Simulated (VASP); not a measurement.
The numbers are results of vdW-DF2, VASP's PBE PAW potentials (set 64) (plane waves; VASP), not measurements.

VASP input:

**KPOINTS**
```
Automatic mesh
0
Gamma
 7 7 7
0 0 0
```

### POSCAR
```
Mg2Sn
1.0
  0.0000000000   3.4572737984   3.4572737984
  3.4572737984   0.0000000000   3.4572737984
  3.4572737984   3.4572737984   0.0000000000
Mg Sn
2 1
Cartesian
  1.7286368992   1.7286368992   1.7286368992
  5.1859106976   5.1859106976   5.1859106976
  0.0000000000   0.0000000000   0.0000000000
```

INCAR:
```
! general
SYSTEM   = Mg2Sn
PREC     = Accurate
ENCUT    = 520
LREAL    = .FALSE.
LASPH    = .TRUE.

! electronic loop
EDIFF    = 1E-6
NELM     = 100
ALGO     = Normal
LMAXMIX  = 4

! smearing
ISMEAR   = 1
SIGMA    = 0.1

! functional
GGA      = ML
LUSE_VDW = .TRUE.
AGGAC    = 0.0
ZAB_VDW  = -1.8867

! ions
IBRION   = 2
NSW      = 60
ISIF     = 3
EDIFFG   = -0.02

! output
LWAVE    = .FALSE.
LCHARG   = .FALSE.
```

POTCAR, in this order: Mg Sn_d (PBE.64 set). Program: vasp_std.

Unless said otherwise, spin-orbit coupling is left out, though it shifts the bands of the heavy elements here.

Problem. Estimate the energy per atom (σ→0), band gap (on the k-mesh).

Solution. 
```json
{
 "energy per atom (σ→0)": "-0.115 eV/atom",
 "band gap (on the k-mesh)": "none (metal, semimetal or under 0.01 eV)"
}
```

**OSZICAR**
```
...
DAV:   6    -0.374312867245E+00    0.30164E+00   -0.46231E-01   620   0.327E+00    0.161E+00
DAV:   7    -0.335718671105E+00    0.38594E-01   -0.26412E-01   640   0.343E+00    0.509E-01
DAV:   8    -0.343003230770E+00   -0.72846E-02   -0.24163E-02   565   0.211E+00    0.183E-01
DAV:   9    -0.343771706450E+00   -0.76848E-03   -0.29668E-03   615   0.724E-01    0.341E-02
DAV:  10    -0.343853321313E+00   -0.81615E-04   -0.20102E-04   600   0.125E-01    0.107E-02
DAV:  11    -0.343870105497E+00   -0.16784E-04   -0.49290E-05   620   0.686E-02    0.228E-03
DAV:  12    -0.343870838038E+00   -0.73254E-06   -0.20393E-06   582   0.160E-02
   1 F= -.34387084E+00 E0= -.34371852E+00  d E =-.343871E+00
```

The compound is Mg2Sn in the antifluorite structure. It was relaxed first, which changed the volume by +7 %. The start is the result of an earlier pass.
